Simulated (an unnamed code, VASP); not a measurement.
## Te2W (2H-WTe2 monolayer) in two plane-wave programs

Aim: how closely do two programs agree when they are given the same cell, functional and k mesh?

Calculated with the unnamed code; plane waves, with VASP 6.6.1 beside it; band structure at PBE with D3(BJ), band structure at PBE with D3(BJ), spin-orbit coupling and single point at PBE with D3(BJ).

## (1) Starting point

The cell holds 3 atoms: 1 W and 2 Te. Cell: a = 3.501 Å, b = 3.501 Å, c = 22.000 Å, α = 90.0°, β = 90.0°, γ = 120.0°. Vacuum lies along c.

## (2) the unnamed code: band structure, PBE with D3(BJ)

The unnamed code runs on its default PAW (the set named soft_2) files.

Levels along a path test the potential and the projectors away from the mesh points.

Input file input.yaml:

```yaml
crystal:
  lattice:
    - [3.5010827409, 0.0, 0.0]
    - [-1.7505413705, 3.0320265944, 0.0]
    - [0.0, 0.0, 22.0]
  atoms:
    - { symbol: W, position: [0.3333333333, 0.6666666667, 0.5] }
    - { symbol: Te, position: [0.6666666667, 0.3333333333, 0.4171321142] }
    - { symbol: Te, position: [0.6666666667, 0.3333333333, 0.5828678858] }
hamiltonian:
  xc: pbe
  pseudopotentials: { kind: paw }
  dispersion: d3bj
kpoints:
  mp_grid: { grid: [12, 12, 1] }
  band_path:
    path:
      - [0.0, 0.0, 0.0]
      - [0.03846, 0.0, 0.0]
      - [0.07692, 0.0, 0.0]
      - [0.15385, 0.0, 0.0]
      - [0.19231, 0.0, 0.0]
      - [0.26923, 0.0, 0.0]
      - [0.30769, 0.0, 0.0]
      - [0.34615, 0.0, 0.0]
      - [0.42308, 0.0, 0.0]
      - [0.46154, 0.0, 0.0]
      - [0.5, 0.0, 0.0]
      - [0.48718, 0.02564, 0.0]
      - [0.47436, 0.05128, 0.0]
      - [0.44872, 0.10256, 0.0]
      - [0.4359, 0.12821, 0.0]
      - [0.41026, 0.17949, 0.0]
      - [0.39744, 0.20513, 0.0]
      - [0.37179, 0.25641, 0.0]
      - [0.35897, 0.28205, 0.0]
      - [0.34615, 0.30769, 0.0]
      - [0.33333, 0.33333, 0.0]
      - [0.30769, 0.30769, 0.0]
      - [0.25641, 0.25641, 0.0]
      - [0.23077, 0.23077, 0.0]
      - [0.20513, 0.20513, 0.0]
      - [0.15385, 0.15385, 0.0]
      - [0.12821, 0.12821, 0.0]
      - [0.07692, 0.07692, 0.0]
      - [0.05128, 0.05128, 0.0]
      - [0.0, 0.0, 0.0]
    npoints: 1
scf:
  occupations: { method: gaussian, width: 0.03 }
  n_extra_bands: 7
efield:
  axis: 3
  dipole_correction: true
  ramp_width: 0.04
output:
  forces: true
  eigenvalues: true
  write_density: true
  write_potential: true
  elf: true
  volumetric_format: npy
```

Run with:

```bash
$ dft run input.yaml --threads 4 --pin off --max-ram 9216MiB --backend cpu --events-out ev --progress --plain --runs-dir out
```

Numbers of over 12 decimals in the logs are rounded to 6 here.

Log:

```text
scf.n_extra_bands = 7 over 23 filled bands (N_el = 46.0): the run solves 30 bands
Engine: dft, aarch64-unknown-linux-gnu
Pseudopotentials: kind: paw
Pseudopotential: W, paw, valence charge 14, recommended cutoff 420 eV (normal), W.paw
Pseudopotential: Te, paw, valence charge 16, recommended cutoff 420 eV (normal), Te.paw
Functional definition: PBE
  parameter kappa = 0.804
  parameter beta = 0.066725
  exchange = pbe_x(kappa = kappa, mu = beta*pi^2/3)
  correlation = pbe_c(beta = beta)
Crystal: 3 atoms, lattice volume = 233.538 Å³
Basis set: ecut = 420 eV, 4519 PW (Γ), exchange–correlation on 48×48×300 points (8 copies of the dense FFT grid, shifted against one another)
Bands: 30, of which v1, the nominal top of the filled ones, is band 23 counted from 1 (22 counted from 0)
Symmetry: 6 space group operations
k-points: 19 of 144 (time reversal used)
Non-local potential: W, projectors of the file, l = 0: 3, l = 1: 2, l = 2: 2, l = 3: 1
Non-local potential: Te, projectors of the file, l = 0: 2, l = 1: 2, l = 2: 2, l = 3: 2
PAW form: soft (Blöchl's): semilocal exchange-correlation on the pseudo side does not see the compensation charge
PAW one-centre angular grid: W, 590 points (default); XC on 64 Gauss nodes
PAW one-centre angular grid: Te, 590 points (default); XC on 64 Gauss nodes
Initial density: superposition of atomic densities (neutral atoms: chi_scale 0, normalization atom), corrected by the library's trained network
Initial wavefunctions: pseudopotential atomic-orbital guess
Functional: x = pbe(κ = 0.804, μ = 0.219515), c = pbe(β = 0.066725)
SCF iter   1: F=—  HF=-24346.078771 eV  |F-HF|=—  |Δ(HF+E_count)|=         —  Δρ=2.60e-3  dr2=7.69e-3  ethr=1.77e-3  p=0.000 e·Å  D=4.58e-14 V/Å  ΔV_dip=-0.00 eV  dr2_dipole=3.06e-8  V_vac-E_F(+/−)=4.19/4.19 eV  ⟨swp⟩=11.1  Hψ=3181  notcnv=0
efield: sawtooth ramp at fractional position 0.9800 (placed from the atoms, in the widest stretch of the axis that holds none; the zero of the levels goes with the place), width 0.0400; the density the first Hamiltonian is built on has a dipole p = 0.000 e·Å; the dipole correction subtracts the counter field D = 4.58e-14 V/Å, which shifts the + side's vacuum level by -0.00 eV against the − side's; the planar-averaged density in the ramp window peaks in size at 1.8e-5 e/Å³
preconditioner: auto → Resta (q_TF=auto, 2.081 Å⁻¹)  ε∞=2.5  [insulator: Δε(μ)=1.235 eV  Ē_g=8.458 eV  σ=0.030 eV  W_gap=1.00  n_scr=20 (ndim 8)  ℏωp=10.3 eV  f_vac=0.657  D(μ)=0.00/eV (n_scr^D=0)  ε∞_Penn≈2.5  vacuum switching on, ρ_ref=5.2e-3 e/Å³]
SCF iter   2: F=—  HF=-24346.083127 eV  |F-HF|=—  |Δ(HF+E_count)|=   4.36e-3  Δρ=1.38e-3  dr2=2.24e-3  ethr=1.67e-5  p=-0.000 e·Å  D=-4.40e-5 V/Å  ΔV_dip=0.00 eV  dr2_dipole=1.17e-7  V_vac-E_F(+/−)=4.12/4.12 eV  ⟨swp⟩=2.1  Hψ=1222  notcnv=0  defer=46
SCF iter   3: F=—  HF=-24346.085623 eV  |F-HF|=—  |Δ(HF+E_count)|=   2.50e-3  Δρ=1.48e-4  dr2=8.35e-5  ethr=4.86e-6  p=0.000 e·Å  D=2.47e-4 V/Å  ΔV_dip=-0.01 eV  dr2_dipole=5.56e-6  V_vac-E_F(+/−)=4.03/4.04 eV  ⟨swp⟩=2.1  Hψ=775  notcnv=0  defer=46
SCF iter   4: F=—  HF=-24346.085681 eV  |F-HF|=—  |Δ(HF+E_count)|=   5.78e-5  Δρ=7.09e-5  dr2=1.00e-4  ethr=1.82e-7  p=-0.001 e·Å  D=-5.06e-4 V/Å  ΔV_dip=0.01 eV  dr2_dipole=2.92e-5  V_vac-E_F(+/−)=4.04/4.03 eV  ⟨swp⟩=2.4  Hψ=944  notcnv=0  defer=46
SCF iter   5: F=—  HF=-24346.085682 eV  |F-HF|=—  |Δ(HF+E_count)|=   1.28e-6  Δρ=5.23e-5  dr2=7.39e-5  ethr=1.82e-7  p=0.001 e·Å  D=4.40e-4 V/Å  ΔV_dip=-0.01 eV  dr2_dipole=2.20e-5  V_vac-E_F(+/−)=4.03/4.04 eV  ⟨swp⟩=2.0  Hψ=610  notcnv=0  defer=46
SCF iter   6: F=—  HF=-24346.085678 eV  |F-HF|=—  |Δ(HF+E_count)|=   4.14e-6  Δρ=2.11e-5  dr2=1.12e-5  ethr=1.61e-7  p=0.000 e·Å  D=1.76e-4 V/Å  ΔV_dip=-0.00 eV  dr2_dipole=3.29e-6  V_vac-E_F(+/−)=4.03/4.04 eV  ⟨swp⟩=1.7  Hψ=549  notcnv=0  defer=46
SCF iter   7: F=—  HF=-24346.085677 eV  |F-HF|=—  |Δ(HF+E_count)|=   4.87e-7  Δρ=8.29e-6  dr2=1.22e-6  ethr=2.44e-8  p=0.000 e·Å  D=4.10e-5 V/Å  ΔV_dip=-0.00 eV  dr2_dipole=2.18e-7  V_vac-E_F(+/−)=4.03/4.03 eV  ⟨swp⟩=2.0  Hψ=664  notcnv=0  defer=46
SCF iter   8: F=—  HF=-24346.085677 eV  |F-HF|=—  |Δ(HF+E_count)|=   5.27e-8  Δρ=4.29e-6  dr2=1.21e-7  ethr=2.65e-9  p=0.000 e·Å  D=5.48e-6 V/Å  ΔV_dip=-0.00 eV  dr2_dipole=8.88e-9  V_vac-E_F(+/−)=4.03/4.03 eV  ⟨swp⟩=2.0  Hψ=615  notcnv=0  defer=46
SCF iter   9: F=-24346.085677 eV  HF=-24346.085677 eV  |F-HF|=2.08e-9  |Δ(HF+E_count)|=   5.09e-9  Δρ=1.02e-6  dr2=1.78e-9  ethr=2.17e-10  p=-0.000 e·Å  D=-2.07e-6 V/Å  ΔV_dip=0.00 eV  dr2_dipole=3.76e-12  V_vac-E_F(+/−)=4.03/4.03 eV  ⟨swp⟩=18.4  Hψ=4468  notcnv=0
SCF 1 converged in 9 iterations: F = -24346.085677 eV  dr2 = 1.78e-9
  greatest PAW one-centre occupation: 0.999 electrons in one spin orbital (limit 2), on the W atom at site 0 (counted from 0), in its partial waves of l = 0
NSCF: frozen V_eff on 30 k-points
efield: sawtooth ramp at fractional position 0.9800 (kept from the solve that this one continues, or follows in the run), width 0.0400; the density the first Hamiltonian is built on has a dipole p = -0.000 e·Å; the dipole correction subtracts the counter field D = -2.07e-6 V/Å, which shifts the + side's vacuum level by +0.00 eV against the − side's; the planar-averaged density in the ramp window peaks in size at 3.8e-6 e/Å³
SCF converged after 9 iterations
Free energy (F): -24346.085677 eV
Harris-Foulkes:  -24346.085677 eV  (|F-HF|=2.08e-9)
Internal energy: -24346.085677 eV  (E = F + TS)
E sigma→0 (E₀):  -24346.085677 eV
Fermi energy:    1.584744 eV
Dipole field:    D = -0.000004 V/Å  (p = -0.000006 e·Å, saw-weighted, corrected)
Work function:   Φ+ = 4.0328 eV   Φ− = 4.0327 eV
Levels:          The Fermi level and band energies are counted from a zero that moves with the ramp; work functions are not
--- Per-component energies (eV) ---
  E_band       = -1146.521638
  E_kinetic    = 813.607486
  E_local      = -39848.940703  (includes V_loc(G=0)·N_el)
  E_nonlocal   = -618.273262
  E_hartree    = 19920.906352
  E_xc         = -515.963812
  E_vxc        = -447.760673  (∫ρ·V_xc dr)
  E_paw        = -17888.532577  (= ΣΔE_a)
  E_vpaw       = -886.963297  (= ΣTr[D̂ρ^β])
  E_aug_tail   = -0.000413  (compensation charges beyond the density's cutoff)
  E_efield     = 0.000000  (sawtooth field / dipole correction)
  E_vefield    = 0.000000  (∫n·V_field dr)
  E_ewald      = 13792.284819
  E_disp       = -1.173568  (pairwise vdW)
  E_smearing   = -0.000000  (= −TS)
  E_closure    = 0.000000  (closes the sum)
  Σ components = -24346.085677   (vs F -24346.085677, Δ=0.00e0)
--- Forces (eV/Å), atoms counted from 1 ---
  atom   1  W      0.00000000     0.00000000     0.00000502
  atom   2  Te    -0.00000000    -0.00000000    -0.06432616
  atom   3  Te     0.00000000    -0.00000000     0.06432556
  max |Σ_I F_I| component: 4.43e-6 eV/Å
--- Band table (eV; the first three rows and the last of 19) ---
  k-point 0: bands = [... 19 lower, -0.7825, 0.1450, 0.1450, 0.3239, 4.1910, 4.1910, 4.4596, 4.4596, ... 3 higher]
  k-point 1: bands = [... 19 lower, -0.6947, -0.0065, 0.1268, 0.3245, 3.8159, 3.8294, 4.2472, 4.3069, ... 3 higher]
  k-point 2: bands = [... 19 lower, -0.4486, -0.3707, -0.0912, 0.2569, 2.9731, 3.3733, 3.7726, 4.5569, ... 3 higher]
  k-point 18: bands = [... 19 lower, -2.3341, -2.2357, -0.9946, 0.9750, 2.1945, 2.9802, 3.9237, 5.1681, ... 3 higher]
```

The job ended after 4.8 s (4 threads of Arm Neoverse V2, shared host; peak memory 0.56 GiB).

The column dr2 measures how far the density is from self-consistency, as an energy; F and HF (Harris–Foulkes) agree once it is small.

## (3) VASP: band structure, PBE with D3(BJ)

The same cell, functional, mesh and smearing now go to VASP, with its own data sets and cutoff.

Lines of VASP's logs that name or quote its potential files are left out.

Input file INCAR:

```
SYSTEM = Te2W
PREC = Normal
ENCUT = 350
EDIFF = 1E-06
NELM = 120
ISMEAR = 0
SIGMA = 0.03
LREAL = .FALSE.
ALGO = Fast
GGA = PE
IVDW = 12
NBANDS = 15
LASPH = .TRUE.
LORBIT = 11
LWAVE = .FALSE.
LCHARG = .TRUE.
IDIPOL = 3
LDIPOL = .TRUE.
DIPOL = 0.5 0.5 0.5
LVHAR = .TRUE.
LVACPOTAV = .TRUE.
NEDOS = 1500
LELF = .TRUE.
```

Input file POSCAR:

```
Te2W
1.0
    3.5010827409      0.0000000000      0.0000000000
   -1.7505413705      3.0320265944      0.0000000000
    0.0000000000      0.0000000000     22.0000000000
W Te
1 2
Direct
    0.3333333333      0.6666666667      0.5000000000
    0.6666666667      0.3333333333      0.4171321142
    0.6666666667      0.3333333333      0.5828678858
```

Input file KPOINTS:

```
Automatic mesh
0
Gamma
12 12 1
0 0 0
```

Input file KPOINTS_OPT:

```
Line mode
14
Line-mode
Reciprocal
  0.00000000   0.00000000   0.00000000 GAMMA
  0.50000000   0.00000000   0.00000000 M

  0.50000000   0.00000000   0.00000000 M
  0.33333333   0.33333333   0.00000000 K

  0.33333333   0.33333333   0.00000000 K
  0.00000000   0.00000000   0.00000000 GAMMA
```

Potentials, in the order of the species: W and Te (PBE family, release 64).

Run with:

```bash
$ mpirun -np 4 vasp_std
```

Log:

```text
[banner, memory and clock lines left out]
running    4 mpi-ranks, on    1 nodes
 distrk:  each k-point on    4 cores,    1 groups
 distr:  one band on    1 cores,    4 groups

 POSCAR found type information on POSCAR W Te
 POSCAR found :  2 types and       3 ions
 LDA part: xc-table for (Slater+PW92), standard interpolation
|                                                                             |
|           W    W    AA    RRRRR   N    N  II  N    N   GGGG   !!!           |
|           W    W   A  A   R    R  NN   N  II  NN   N  G    G  !!!           |
|           W    W  A    A  R    R  N N  N  II  N N  N  G       !!!           |
|           W WW W  AAAAAA  RRRRR   N  N N  II  N  N N  G  GGG   !            |
|           WW  WW  A    A  R   R   N   NN  II  N   NN  G    G                |
|           W    W  A    A  R    R  N    N  II  N    N   GGGG   !!!           |
|                                                                             |
|     The number of bands has been changed from the values supplied in        |
|     The orbitals not found in the WAVECAR file will be initialized with     |
|     random numbers, which is usually adequate. For correlated               |
|     calculations, however, you should redo the groundstate calculation.     |
|     I found NBANDS = 15. Now, NBANDS = 16.                                  |
|                                                                             |

 POSCAR, INCAR and KPOINTS ok, starting setup
 FFT: planning ... GRIDC
 FFT: planning ... GRID_SOFT
 FFT: planning ... GRID
 WAVECAR not read
 entering main loop
       N       E                     dE             d eps       ncg     rms          rms(c)
DAV:   1     0.895829535283E+02    0.89583E+02   -0.46319E+03   608   0.591E+02
DAV:   2    -0.109680429284E+02   -0.10055E+03   -0.93111E+02   920   0.128E+02
DAV:   3    -0.199681679941E+02   -0.90001E+01   -0.88764E+01   872   0.451E+01
DAV:   4    -0.201950286846E+02   -0.22686E+00   -0.22661E+00   840   0.903E+00
DAV:   5    -0.201993816941E+02   -0.43530E-02   -0.43529E-02   992   0.113E+00    0.199E+01
RMM:   6    -0.196593040921E+02    0.54008E+00   -0.11164E+00   660   0.528E+00    0.859E+00
RMM:   7    -0.195016832565E+02    0.15762E+00   -0.54255E-01   688   0.364E+00    0.425E+00
RMM:   8    -0.194650985013E+02    0.36585E-01   -0.22606E-01   704   0.267E+00    0.577E-01
RMM:   9    -0.194628146719E+02    0.22838E-02   -0.29474E-02   724   0.148E+00    0.985E-01
RMM:  10    -0.194634487594E+02   -0.63409E-03   -0.61847E-03   795   0.390E-01    0.880E-01
RMM:  11    -0.194631585346E+02    0.29022E-03   -0.18011E-03   775   0.219E-01    0.713E-01
RMM:  12    -0.194641532197E+02   -0.99469E-03   -0.40000E-03   718   0.340E-01    0.143E+00
RMM:  13    -0.194763367040E+02   -0.12183E-01   -0.16636E-02   903   0.597E-01    0.308E+00
RMM:  14    -0.194774891709E+02   -0.11525E-02   -0.55854E-04   781   0.144E-01    0.319E+00
[...]
RMM:  23    -0.194631970656E+02   -0.63072E-04   -0.99327E-05   799   0.487E-02    0.734E-02
RMM:  24    -0.194632703741E+02   -0.73308E-04   -0.70570E-05   775   0.393E-02    0.151E-02
RMM:  25    -0.194632989236E+02   -0.28549E-04   -0.72215E-06   742   0.179E-02    0.874E-03
RMM:  26    -0.194633179490E+02   -0.19025E-04   -0.18547E-06   604   0.643E-03    0.506E-03
RMM:  27    -0.194633266623E+02   -0.87133E-05   -0.74296E-07   576   0.446E-03    0.127E-02
RMM:  28    -0.194633293977E+02   -0.27353E-05   -0.29041E-07   519   0.297E-03    0.808E-03
RMM:  29    -0.194633305333E+02   -0.11357E-05   -0.28101E-07   526   0.245E-03    0.303E-03
RMM:  30    -0.194633306103E+02   -0.76982E-07   -0.88049E-08   374   0.164E-03
|                                                                             |
|           W    W    AA    RRRRR   N    N  II  N    N   GGGG   !!!           |
|           W    W   A  A   R    R  NN   N  II  NN   N  G    G  !!!           |
|           W    W  A    A  R    R  N N  N  II  N N  N  G       !!!           |
|           W WW W  AAAAAA  RRRRR   N  N N  II  N  N N  G  GGG   !            |
|           WW  WW  A    A  R   R   N   NN  II  N   NN  G    G                |
|           W    W  A    A  R    R  N    N  II  N    N   GGGG   !!!           |
|                                                                             |
|     Did not find any points to average over, which means that no vacuum     |
|     field-free region was found. Please increase the size of  your cell     |
|     in the dimension of the dipole correction to obtain accurate            |
|     workfunction values.                                                    |
|                                                                             |

   1 F= -.20636752E+02 E0= -.20636752E+02  d E =-.189827E-12
 Start KPOINTS_OPT (optional k-point list driver)
k-point batch [1-19\42]
       N       E                     dE             ncg
DAV:   1     0.183326501083E+03   -0.54818E+04      608
DAV:   2    -0.166263667513E+04   -0.18460E+04      944
DAV:   3    -0.184444847035E+04   -0.18181E+03      864
DAV:   4    -0.184903508964E+04   -0.45866E+01      776
DAV:   5    -0.184915530985E+04   -0.12022E+00      936
DAV:   6    -0.184915704062E+04   -0.17308E-02      816
DAV:   7    -0.184915709002E+04   -0.49397E-04      952
DAV:   8    -0.184915709083E+04   -0.81032E-06      648
[...]
k-point batch [39-42\42]
       N       E                     dE             ncg
DAV:   1     0.638831713211E+04   -0.76817E+02      128
DAV:   2     0.606245480260E+04   -0.32586E+03      168
DAV:   3     0.602065019755E+04   -0.41805E+02      184
DAV:   4     0.601931093743E+04   -0.13393E+01      176
DAV:   5     0.601928501372E+04   -0.25924E-01      176
DAV:   6     0.601928422737E+04   -0.78635E-03      176
DAV:   7     0.601928420177E+04   -0.25600E-04      184
DAV:   8     0.601928420093E+04   -0.84749E-06      176
```

Parts of OUTCAR (step 3):

```text
ion  position               nearest neighbor table
   1  0.333  0.667  0.500-   2 2.72   3 2.72   2 2.72   3 2.72   2 2.72   3 2.72
   2  0.667  0.333  0.417-   1 2.72   1 2.72   1 2.72   3 3.65
   3  0.667  0.333  0.583-   1 2.72   1 2.72   1 2.72   2 3.65

  LATTYP: Found a hexagonal cell.
 ALAT       =     3.5010827409
 C/A-ratio  =     6.2837703728

 Subroutine GETGRP returns: Found 12 space group operations
 (whereof 12 operations were pure point group operations)

The static configuration has the point symmetry D_3h.

 Found     19 irreducible k-points:

   k-points           NKPTS =     19   k-points in BZ     NKDIM =     19   number of bands    NBANDS=     16

   dimension x,y,z NGX =    16 NGY =   16 NGZ =  108
   dimension x,y,z NGXF=    32 NGYF=   32 NGZF=  216

   ENCUT  =  350.0 eV  25.72 Ry    5.07 a.u.   5.34  5.34 33.56*2*pi/ulx,y,z

   NELECT =      18.0000    total number of electrons

 k-points in reciprocal lattice and weights: Automatic mesh
   0.00000000  0.00000000  0.00000000       0.007
   0.08333333 -0.00000000  0.00000000       0.042
   0.16666667 -0.00000000  0.00000000       0.042
   0.25000000  0.00000000  0.00000000       0.042
   0.33333333 -0.00000000  0.00000000       0.042
   0.41666667 -0.00000000  0.00000000       0.042
   0.50000000  0.00000000  0.00000000       0.021
   0.08333333  0.08333333  0.00000000       0.042
   0.16666667  0.08333333  0.00000000       0.083
[...]
0.33333333  0.25000000  0.00000000       0.083
   0.33333333  0.33333333  0.00000000       0.014

 dipolmoment           0.000000      0.000000      0.000000 electrons x Angstroem

 average (electrostatic) potential at core
       1 -46.4540       2 -95.1097       3 -95.1097

 E-fermi :  -0.7233

 k-point     1 :       0.0000    0.0000    0.0000
  band No.  band energies     occupation
    ...
      5      -2.6195      2.00000
      6      -2.6195      2.00000
      7      -1.6948      2.00000
      8      -1.6948      2.00000
      9      -1.5134      2.00000
     10       2.3740      0.00000
     11       2.3740      0.00000
     12       2.6403      0.00000
     13       2.6403      0.00000
     14       3.0358      0.00000
    ...

 k-point     2 :       0.0833   -0.0000    0.0000
  band No.  band energies     occupation
    ...
      5      -2.8899      2.00000
      6      -2.5315      2.00000
      7      -1.8449      2.00000
      8      -1.7074      2.00000
      9      -1.5127      2.00000
     10       1.9926      0.00000
     11       2.0060      0.00000
     12       2.4262      0.00000
     13       2.4871      0.00000
     14       3.2657      0.00000
    ...

 k-point     3 :       0.1667   -0.0000    0.0000
  band No.  band energies     occupation
    ...
      5      -3.4668      2.00000
      6      -2.2849      2.00000
      7      -2.2069      2.00000
      8      -1.9143      2.00000
      9      -1.5801      2.00000
     10       1.1438      0.00000
     11       1.5374      0.00000
     12       1.9475      0.00000
     13       2.7307      0.00000
     14       3.5803      0.00000
    ...

 Edisp (eV)   -1.17342

  Total       0.00092     0.00092    -0.08348    -0.00000     0.00000     0.00000
  in kB       0.00630     0.00630    -0.57274    -0.00000     0.00000     0.00000
  external pressure =       -0.19 kB  Pullay stress =        0.00 kB

  energy-cutoff  :      350.00
  volume of cell :      233.54
      direct lattice vectors                 reciprocal lattice vectors
     3.501082741  0.000000000  0.000000000     0.285625926  0.164906205  0.000000000
    -1.750541370  3.032026594  0.000000000     0.000000000  0.329812411  0.000000000
     0.000000000  0.000000000 22.000000000     0.000000000  0.000000000  0.045454545

 POSITION                                       TOTAL-FORCE (eV/Angst)
 -----------------------------------------------------------------------------------
     -0.00000      2.02135     11.00000        -0.000000      0.000000      0.000000
      1.75054      1.01068      9.17691         0.000000      0.000000      0.004424
      1.75054      1.01068     12.82309         0.000000     -0.000000     -0.004424
 -----------------------------------------------------------------------------------
    total drift:                               -0.000000      0.000000      0.000000

  FREE ENERGIE OF THE ION-ELECTRON SYSTEM (eV)
  ---------------------------------------------------
  free  energy   TOTEN  =       -20.6367515279 eV

  energy  without entropy=      -20.6367515279  energy(sigma->0) =      -20.63675153

 vacuum level on the upper side and lower side of the slab         3.794         3.794

 total charge
# of ion       s       p       d       tot
------------------------------------------
    1        0.512   0.527   4.174   5.213
    2        1.381   2.001   0.068   3.449
    3        1.381   2.001   0.068   3.449
--------------------------------------------------
tot          3.273   4.529   4.309  12.112

[... 3 further parts left out ...]
```

(Part 1 of 2 ends here.)

[Lines on the potential files, build, host, timing and source positions are cut from VASP's logs without a mark.]

[Logs are printed without paths, hosts, clocks, repeated set-up lines and the standing remarks that a program may print on its own settings, such as how far it seeks lower states.]

[Hosts, paths, dates, database ids (printed as entryN), source tags and the programs' standing remarks are cut or masked in the printed files.]
